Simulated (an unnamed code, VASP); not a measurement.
BAu in VASP and in the unnamed code

```xyz
2
Lattice="0.0000 1.9336 1.9336 1.9336 0.0000 1.9336 1.9336 1.9336 0.0000" Properties=species:S:1:pos:R:3 pbc="T T T"
B     0.0000    0.0000    0.0000
Au    1.9336    1.9336    1.9336
```

Alike in both runs: task relaxation of cell and atoms; functional PBE; k mesh 8 × 8 × 8; occupations gaussian, width 0.1 eV; no spin polarisation.

```csv
,VASP,unnamed code
version,VASP 6.6.1,unnamed code
potentials or method,"VASP PAW PBE potentials, release 64 (B, Au)","scalar-relativistic, plane waves, PAW"
plane-wave cutoff (eV),600,420
valence electrons in the cell,14,22
```

|  | VASP | unnamed code | unnamed code less VASP |
| --- | --- | --- | --- |
| gap on the k mesh at the Fermi level, each at its own relaxed structure (eV) | none | none | - |
| relaxed volume (Å³/atom) | 12.98 | 13.02 | +0.033 |
| relaxed cell length with the largest relative difference (Å) | 3.324 | 3.327 | +0.0028 |
| energy change over the relaxation (meV/atom) | -3843 | -3845 | -1.9 |

A gap of «none» marks a metal or a gap that the smearing closes. The two sets of potentials don't hold the same shells in valence.

Caveats: the volume moved by over 15 % (VASP). The runs have no spin-orbit coupling, so splittings on Au are missing.

How long it took:

- unnamed code: 13 s of wall time on 1 thread of an Arm Neoverse N1, started by `dft run input.yaml --threads 1 --pin off --max-ram 2048MiB --backend cpu --events-out ev --progress --plain --runs-dir out`.

Each run was timed once on a shared host, so it is rough. The unnamed code's time covers its whole relaxation, of 10 steps. The unnamed code was a development build. These times show the scale of the cost.
